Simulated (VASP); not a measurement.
A VASP calculation is set up with these files.

INCAR:
```
SYSTEM = TiBr2
PREC = Accurate
ENCUT = 400
EDIFF = 1E-6
NELM = 100
ALGO = Normal
LREAL = .FALSE.
LASPH = .TRUE.
ISMEAR = 0
SIGMA = 0.001
GGA = PE
LMAXMIX = 4
ISPIN = 2
LORBIT = 10
LWAVE = .FALSE.
LCHARG = .FALSE.
ISIF = 2
```

POSCAR:
```
TiBr2
1
    3.8813800000     0.0000000000     0.0000000000
   -1.9406900000     3.3613740000     0.0000000000
    0.0000000000     0.0000000000     6.4235300000
Ti Br
1 2
Direct
  0.0000000000   0.0000000000   0.0000000000
  0.3333330000   0.6666670000   0.2348800000
  0.6666670000   0.3333330000   0.7651200000
```

File KPOINTS:
```
Automatic mesh
0
Gamma
2 2 1
0 0 0
```

POTCAR, in this order: Ti_sv Br (PBE.64 set). Program: vasp_std. The INCAR's line for the spin-polarised start is left out here.

Problem. What happens when VASP runs on this input?

Solution. There is a fault: a tiny SIGMA was used on a k-mesh far too coarse for this magnetic cell. The run ends without an error. Against the sound run, the energy per atom (σ→0) rises by 0.065 eV/atom; the pressure falls by 2.64 GPa; the largest force rises by 0.181 eV/Å; the cell moment falls by 1.50 μB.

File standard output:
```
 POSCAR found type information on POSCAR TiBr
 POSCAR found :  2 types and       3 ions
 Reading from existing POTCAR
 Reading from existing POTCAR
 LDA part: xc-table for (Slater+PW92), standard interpolation
 POSCAR, INCAR and KPOINTS ok, starting setup
 WAVECAR not read
 entering main loop
       N       E                     dE             d eps       ncg     rms          rms(c)
DAV:   1     0.211261209955E+03    0.21126E+03   -0.10634E+04   144   0.115E+03
DAV:   2     0.485422848508E+01   -0.20641E+03   -0.19991E+03   176   0.309E+02
DAV:   3    -0.143792379404E+02   -0.19233E+02   -0.19019E+02   204   0.984E+01
DAV:   4    -0.149638291409E+02   -0.58459E+00   -0.58257E+00   200   0.169E+01
DAV:   5    -0.149930585466E+02   -0.29229E-01   -0.29211E-01   208   0.295E+00    0.112E+01
DAV:   6    -0.140245530056E+02    0.96851E+00   -0.10291E+01   180   0.246E+01    0.435E+00
DAV:   7    -0.140646491101E+02   -0.40096E-01   -0.87157E-01   166   0.800E+00    0.216E+00
DAV:   8    -0.140640453796E+02    0.60373E-03   -0.10405E-01   166   0.207E+00    0.947E-01
DAV:   9    -0.140663331572E+02   -0.22878E-02   -0.99243E-03   206   0.671E-01    0.252E-01
DAV:  10    -0.140670829790E+02   -0.74982E-03   -0.18002E-03   148   0.307E-01    0.123E-01
DAV:  11    -0.140672891644E+02   -0.20619E-03   -0.53579E-04   180   0.171E-01    0.525E-02
DAV:  12    -0.140673455413E+02   -0.56377E-04   -0.84340E-05   180   0.690E-02    0.286E-02
DAV:  13    -0.140673569513E+02   -0.11410E-04   -0.11874E-05   170   0.219E-02    0.158E-02
DAV:  14    -0.140673691347E+02   -0.12183E-04   -0.11934E-05   150   0.222E-02    0.562E-03
DAV:  15    -0.140673717951E+02   -0.26604E-05   -0.29988E-06   154   0.110E-02    0.208E-03
DAV:  16    -0.140673720632E+02   -0.26812E-06   -0.19181E-07    92   0.303E-03
   1 F= -.14067372E+02 E0= -.14067372E+02  d E =0.000000E+00  mag=     0.5000
```

File OUTCAR:
```
------------------------ aborting loop because EDIFF is reached ----------------------------------------
  FORCE on cell =-STRESS in cart. coord.  units (eV):
  Direction    XX          YY          ZZ          XY          YZ          ZX
  --------------------------------------------------------------------------------------
  Total       -2.1122414     -2.1122418     -1.0943333      0.0000000      0.0000000     -0.0000000
  in kB      -40.3810294    -40.3810371    -20.9210483      0.0000000      0.0000000     -0.0000000
  external PRESSURE =     -33.8943716 kB  Pullay stress =       0.0000000 kB
  volume of cell :       83.81
      direct lattice vectors                 reciprocal lattice vectors
     3.881380000  0.000000000  0.000000000     0.257640324  0.148748696  0.000000000
    -1.940690000  3.361374000  0.000000000     0.000000000  0.297497392  0.000000000
     0.000000000  0.000000000  6.423530000     0.000000000  0.000000000  0.155677641
 POSITION                                       TOTAL-FORCE (eV/Angst)
 -----------------------------------------------------------------------------------
      0.00000      0.00000      0.00000        -0.000000      0.000000      0.000000
     -0.00000      2.24092      1.50876         0.000000     -0.000000     -0.221125
      1.94069      1.12046      4.91477         0.000000      0.000000      0.221125
 -----------------------------------------------------------------------------------
    total drift:                               -0.000000     -0.000000      0.000000
  FREE ENERGIE OF THE ION-ELECTRON SYSTEM (eV)
  ---------------------------------------------------
  free  energy   TOTEN  =       -14.0673720632 eV

  energy  without entropy=      -14.0673720632  energy(sigma->0) =      -14.06737206

 total charge

# of ion       s       p       d       tot
------------------------------------------
    1        2.107   6.052   1.924  10.083
    2        1.603   3.259   0.032   4.894
    3        1.603   3.259   0.032   4.894
--------------------------------------------------
tot          5.312  12.571   1.988  19.871

 magnetization (x)

# of ion       s       p       d       tot
------------------------------------------
    1        0.006   0.003   0.424   0.432
    2       -0.001  -0.013   0.003  -0.011
    3       -0.001  -0.013   0.003  -0.011
--------------------------------------------------
tot          0.005  -0.024   0.430   0.410
```
(Selected blocks of OUTCAR.)

To mend it, set ISMEAR = 1, set SIGMA = 0.1, correct KPOINTS.
KPOINTS:
```
Automatic mesh
0
Gamma
7 7 4
0 0 0
```
The mended run (PBE GGA, plane waves, VASP's PBE PAW potentials (set 64)) converges, and its OSZICAR ends with
```
   1 F= -.14261387E+02 E0= -.14261798E+02  d E =0.123351E-02  mag=     2.0000
```

The structure comes from a computed database's TiBr2 entry (P-3m1); how it stands against other phases isn't given here. The cell was not relaxed at this level. With one Ti atom per cell, both runs allow only ferromagnetic order between Ti atoms; antiferromagnetic orders were not tried.
